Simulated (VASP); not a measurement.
# BW (P-6m2) in VASP: single point with r2SCAN

Aim: the single point of BW with r2SCAN.

All numbers are computed with VASP 6.6.1; they aren't measurements. Logs are shortened: lines on timing, memory, paths and dates and some standing lists are left out, and cuts for length are marked.

### 1 The cell of the first run

Symmetry: P-6m2, No. 187, hexagonal system. The conventional cell has a = 2.920 Å, b = 2.920 Å, c = 2.848 Å, α = 90.00°, β = 90.00°, γ = 120.00°. W (site symmetry -6m2) has 6 B at 2.21 Å and 8 W at 2.85 to 2.92 Å within 3.0 Å. B (site symmetry -6m2) has 6 W at 2.21 Å and 8 B at 2.85 to 2.92 Å within 3.0 Å.

### 2 Single point, r2SCAN

POSCAR

```
BW
1.0
    2.9195475400      0.0000000000      0.0000000000
   -1.4597732600      2.5284066800      0.0000000000
    0.0000000000      0.0000000000      2.8481178100
W B
1 1
Direct
    0.0000000000      0.0000000000      0.0000000000
    0.6666700000      0.3333300000      0.5000000000
```

INCAR.step1

```
PREC = Accurate ; ENCUT = 550
ISMEAR = -1 ; SIGMA = 0.1
LREAL = F ; LASPH = T
NELM = 120 ; NBANDS = 16
GGA = PE ; ALGO = Normal
EDIFF = 1E-5 ; LWAVE = T
LCHARG = F ; GGA_COMPAT = F
```

INCAR.step2

```
PREC = Accurate ; ENCUT = 550
EDIFF = 1E-6 ; ISMEAR = -1
SIGMA = 0.1 ; LREAL = F
LASPH = T ; NELM = 120
ALGO = Normal ; ISIF = 2
LWAVE = F ; LCHARG = F
METAGGA = R2SCAN ; LMIXTAU = T
NBANDS = 16 ; ISTART = 1
GGA_COMPAT = F
```

KPOINTS

```
Automatic mesh
0
Gamma
  13 13 12
```

Potentials or basis: VASP PAW PBE potentials, release 64 (W_sv, B).

Launch:

```sh
$ cat potpaw_PBE.64/W_sv/POTCAR potpaw_PBE.64/B/POTCAR > POTCAR
$ cp INCAR.step1 INCAR
$ mpirun -np 1 vasp_std > vasp.out
$ cp INCAR.step2 INCAR
$ mpirun -np 1 vasp_std > vasp.out
```

OUTCAR:

```text
PREC = Accurate
   ENCUT = 550
   EDIFF = 1E-6
   ISMEAR = -1
   LREAL = F
   LASPH = T
   NELM = 120
   ISIF = 2
   METAGGA = R2SCAN
   ISTART = 1

 ion  position               nearest neighbor table
   1  0.000  0.000  0.000-   2 2.21   2 2.21   2 2.21   2 2.21   2 2.21   2 2.21
   2  0.667  0.333  0.500-   1 2.21   1 2.21   1 2.21   1 2.21   1 2.21   1 2.21

  LATTYP: Found a hexagonal cell.
 ALAT       =     2.9195475400
 C/A-ratio  =     0.9755339726

  Lattice vectors:

 A1 = (   2.9195475400,   0.0000000000,   0.0000000000)
 A2 = (  -1.4597732600,   2.5284066800,   0.0000000000)
 A3 = (   0.0000000000,   0.0000000000,   2.8481178100)

Analysis of symmetry for initial positions (statically):
=====================================================================
 Subroutine PRICEL returns:
 Original cell was already a primitive cell.

 Routine SETGRP: Setting up the symmetry group for a
 hexagonal supercell.

 Subroutine GETGRP returns: Found  4 space group operations
 (whereof  4 operations were pure point group operations)
 out of a pool of 24 trial point group operations.

The static configuration has the point symmetry C_2v.

Analysis of symmetry for dynamics (positions and initial velocities):
=====================================================================
 Subroutine PRICEL returns:
 Original cell was already a primitive cell.

 Routine SETGRP: Setting up the symmetry group for a
 hexagonal supercell.

 Subroutine GETGRP returns: Found  4 space group operations
 (whereof  4 operations were pure point group operations)
 out of a pool of 24 trial point group operations.

The dynamic configuration has the point symmetry C_2v.

 Subroutine INISYM returns: Found  4 space group operations
 (whereof  4 operations are pure point group operations),
 and found     1 'primitive' translations

----------------------------------------------------------------------------------------

                                     Primitive cell

  volume of cell :      21.0242

  direct lattice vectors                    reciprocal lattice vectors
     2.919547540  0.000000000  0.000000000     0.342518827  0.197752928  0.000000000
    -1.459773260  2.528406680  0.000000000     0.000000000  0.395505995  0.000000000
     0.000000000  0.000000000  2.848117810     0.000000000  0.000000000  0.351109072

  length of vectors
     2.919547540  2.919551046  2.848117810     0.395506470  0.395505995  0.351109072

  position of ions in fractional coordinates (direct lattice)
     0.000000000  0.000000000  0.000000000
     0.666670000  0.333330000  0.500000000

  ion indices of the primitive-cell ions
   primitive index   ion index
                 1           1
                 2           2

----------------------------------------------------------------------------------------

 KPOINTS: Automatic mesh

Automatic generation of k-mesh.
 Grid dimensions read from file:
 generate k-points for:   13   13   12

 Generating k-lattice:

  Cartesian coordinates                     Fractional coordinates (reciprocal lattice)
     0.026347602  0.015211764  0.000000000     0.076923077  0.000000000  0.000000000
     0.000000000  0.030423538  0.000000000     0.000000000  0.076923077  0.000000000
     0.000000000  0.000000000  0.029259089     0.000000000  0.000000000  0.083333333

  Length of vectors
     0.030423575  0.030423538  0.029259089

  Shift w.r.t. Gamma in fractional coordinates (k-lattice)
     0.000000000  0.000000000  0.000000000

 Subroutine IBZKPT returns following result:
 ===========================================

 Found    343 irreducible k-points:

 Following reciprocal coordinates:
            Coordinates               Weight
  0.000000  0.000000  0.000000      1.000000
  0.076923  0.000000  0.000000      4.000000
 -0.076923  0.076923  0.000000      2.000000
  0.153846  0.000000  0.000000      4.000000
 -0.153846  0.153846  0.000000      2.000000
  0.230769 -0.000000  0.000000      4.000000
[... 16 lines left out ...]
 -0.076923  0.384615  0.000000      4.000000
 -0.384615  0.307692  0.000000      4.000000
 [... further k-points ...]
   k-points           NKPTS =    343   k-points in BZ     NKDIM =    343   number of bands    NBANDS=     16
   number of dos      NEDOS =    301   number of ions     NIONS =      2
   total plane-waves  NPLWV =  13824
   dimension x,y,z NGX =    24 NGY =   24 NGZ =   24
   dimension x,y,z NGXF=    48 NGYF=   48 NGZF=   48
   ions per type =               1   1
   NGX,Y,Z   is equivalent  to a cutoff of  13.67, 13.67, 14.01 a.u.
   NGXF,Y,Z  is equivalent  to a cutoff of  27.33, 27.33, 28.02 a.u.
 SYSTEM =  unknown system
   PREC   = accura    normal or accurate (medium, high low for compatibility)
   ISTART =      1    job   : 0-new  1-cont  2-samecut
   ICHARG =      0    charge: 1-file 2-atom 10-const
   ISPIN  =      1    spin polarized calculation?
   LNONCOLLINEAR =      F non collinear calculations
   LSORBIT =      F    spin-orbit coupling
   LASPH  =      T    aspherical Exc in radial PAW
   ENCUT  =  550.0 eV  40.42 Ry    6.36 a.u.   5.58  5.58  5.45*2*pi/ulx,y,z
   NELM   =    120;   NELMIN=  2; NELMDL=  0     # of ELM steps
   EDIFF  = 0.1E-05   stopping-criterion for ELM
   LREAL  =      F    real-space projection
   EDIFFG = 0.1E-04   stopping-criterion for IOM
   NSW    =      0    number of steps for IOM
   IBRION =     -1    ionic relax: 0-MD 1-quasi-New 2-CG
   NFREE  =      0    steps in history (QN), initial steepest desc. (CG)
   ISIF   =      2    stress and relaxation
   ISYM   =      2    0-nonsym 1-usesym 2-fastsym
   POTIM  = 0.5000    time-step for ionic-motion
   TEBEG  =    0.0;   TEEND  =   0.0 temperature during run
   PSTRESS=    0.0 pullay stress
   NELECT =      17.0000    total number of electrons
   NUPDOWN=      -1.0000    fix difference up-down
   EMIN   =  10.00;   EMAX   =-10.00  energy-range for DOS
   EFERMI =   0.00;   METHOD = LEGACY
   ISMEAR =    -1;   SIGMA  =   0.10  broadening in eV -4-tet -1-fermi 0-gaus
   EFERMI_NEDOS =   21; number of points for ismear=-14 and -15
   IALGO  =     38    algorithm
   IMIX   =      4    mixing-type and parameters
     AMIX     =   0.40;   BMIX     =  1.00
     AMIX_MAG =   1.60;   BMIX_MAG =  1.00
  volume/ion in A,a.u.               =      10.51        70.94
  Fermi-wavevector in a.u.,A,eV,Ry     =   1.525168  2.882149 31.649018  2.326137
  Thomas-Fermi vector in A             =   2.633375
   LORBIT       =      0    0 simple, 1 ext, 2 COOP (PROOUT), +10 PAW based schemes
   METAGGA = R2SCAN    functional components
   LHFCALC =     F    Hartree Fock is set to
   AEXX    =    0.0000 exact exchange contribution
   IVDW    =     0    specifies the selected vdW correction
   LEPSILON=     F    determine dielectric tensor
   LRPA    =     F    only Hartree local field effects (RPA)
 non-spin polarized calculation
  energy-cutoff  :      550.00
  volume of cell :       21.02
 maximum number of plane-waves:       634
   NGX = 11   NGY = 11   NGZ = 11

 number of electron      17.0000000 magnetization

 Free energy of the ion-electron system (eV)
  ---------------------------------------------------
  ext. energy  EPLUGINS =         0.00000000
  ---------------------------------------------------
  free energy    TOTEN  =       -58.25633424 eV

  energy without entropy =      -58.20487573  energy(sigma->0) =      -58.23060498

 E-fermi :   9.9319     XC(G=0): -14.7453

 val. band max:        9.9285372413   @ k =   0.1538   0.0000   0.3333
 cond. band min:       9.9336201878   @ k =  -0.2308   0.1538   0.0833
 fundamental gap:      0.0050829464
 Fermi energy:         9.9319493701

 k-point     1 :       0.0000    0.0000    0.0000
  band No.  band energies     occupation
      1     -64.9512      2.00000
      2     -28.2954      2.00000
      3     -28.2954      2.00000
      4     -28.2194      2.00000
      5      -2.3123      2.00000
      6       6.2372      2.00000
[... 8 lines left out ...]
     15      27.4027      0.00000
     16      28.0411      0.00000

 k-point     2 :       0.0769    0.0000    0.0000
  band No.  band energies     occupation
      1     -64.9475      2.00000
      2     -28.3464      2.00000
      3     -28.3071      2.00000
      4     -28.2127      2.00000
      5      -2.1297      2.00000
      6       6.3108      2.00000
[... 8 lines left out ...]
     15      26.4715      0.00000
     16      28.4976      0.00000

 k-point     3 :      -0.0769    0.0769    0.0000
  band No.  band energies     occupation
      1     -64.9475      2.00000
      2     -28.3464      2.00000
      3     -28.3071      2.00000
      4     -28.2127      2.00000
      5      -2.1297      2.00000
      6       6.3108      2.00000
[... 8 lines left out ...]
     15      26.4716      0.00000
     16      28.4974      0.00000

 k-point     4 :       0.1538    0.0000    0.0000
  band No.  band energies     occupation
      1     -64.9374      2.00000
      2     -28.4859      2.00000
      3     -28.3392      2.00000
      4     -28.1943      2.00000
      5      -1.6086      2.00000
      6       6.3641      2.00000
[... 8 lines left out ...]
     15      25.7892      0.00000
     16      29.7160      0.00000
[... 324 lines left out ...]
 k-point    22 :       0.3077    0.0769    0.0000
  band No.  band energies     occupation
      1     -64.8999      2.00000
      2     -28.9603      2.00000
      3     -28.4789      2.00000
      4     -28.1252      2.00000
      5       0.6825      2.00000
      6       5.0682      2.00000
[... 8 lines left out ...]
     15      27.6298      0.00000
     16      28.9598      0.00000

 k-point    23 :      -0.0769    0.3846    0.0000
  band No.  band energies     occupation
      1     -64.8999      2.00000
      2     -28.9602      2.00000
      3     -28.4789      2.00000
      4     -28.1252      2.00000
      5       0.6825      2.00000
      6       5.0682      2.00000
[... 8 lines left out ...]
     15      27.6298      0.00000
     16      28.9597      0.00000

 k-point    24 :      -0.3846    0.3077    0.0000
  band No.  band energies     occupation
      1     -64.8999      2.00000
      2     -28.9603      2.00000
      3     -28.4789      2.00000
      4     -28.1252      2.00000
      5       0.6826      2.00000
      6       5.0682      2.00000
[... 8 lines left out ...]
     15      27.6299      0.00000
     16      28.9598      0.00000

 [... further k-points ...]

------------------------ aborting loop because EDIFF is reached ----------------------------------------

  FORCE on cell =-STRESS in cart. coord.  units (eV):
  Direction    XX          YY          ZZ          XY          YZ          ZX
  --------------------------------------------------------------------------------------
  -------------------------------------------------------------------------------------
  Total        3.4519198      3.4517222      5.6122725     -0.0001808      0.0000000      0.0000000
  in kB      263.0576000    263.0425364    427.6898086     -0.0137750      0.0000000      0.0000000
  external PRESSURE =     317.9299817 kB  Pullay stress =       0.0000000 kB

 VOLUME and BASIS-vectors are now :
 -----------------------------------------------------------------------------
  energy-cutoff  :      550.00
  volume of cell :       21.02
      direct lattice vectors                 reciprocal lattice vectors
     2.919547540  0.000000000  0.000000000     0.342518827  0.197752928  0.000000000
    -1.459773260  2.528406680  0.000000000     0.000000000  0.395505995  0.000000000
     0.000000000  0.000000000  2.848117810     0.000000000  0.000000000  0.351109072

 POSITION                                       TOTAL-FORCE (eV/Angst)
 -----------------------------------------------------------------------------------
      0.00000      0.00000      0.00000         0.000177     -0.000102      0.000000
      1.45979      0.84279      1.42406        -0.000177      0.000102      0.000000
 -----------------------------------------------------------------------------------
    total drift:                               -0.000001     -0.000004     -0.000000

  FREE ENERGIE OF THE ION-ELECTRON SYSTEM (eV)
  ---------------------------------------------------
  free  energy   TOTEN  =       -58.2563342362 eV

  energy  without entropy=      -58.2048757282  energy(sigma->0) =      -58.23060498
```

Run time: 5 min. Hardware: 1 thread of Intel Xeon 8481C, shared host; peak memory 0.25 GiB.

What came out:

```yaml
Free_energy: -58.2563 eV
Pressure: 31.8 GPa
Band_gap_on_the_k_mesh: zero (an odd number of electrons rules out a gap without spin polarisation)
```

Stress tensor (GPa, compression positive):
```
26.31  0.00  0.00
 0.00 26.30  0.00
 0.00  0.00 42.77
```

Levels at points of the mesh, in eV from the Fermi level:
```
           k point  band 6  band 7  band 8  band 9  band 10  band 11
(0.00, 0.00, 0.00)   -3.69   -2.02   -2.02    3.32     4.12     4.12
(0.00, 0.00, 0.50)   -6.70   -0.33   -0.33    0.06     0.06     5.60
```

Caveat: the stress differs along the axes, from 26 to 43 GPa; the PAW data sets were made with another functional, which shifts forces and pressure a little; spin-orbit coupling is left out, which moves the levels of the heavy elements; an odd number of electrons without spin polarisation forces a metal; a magnetic or distorted state may lie lower.
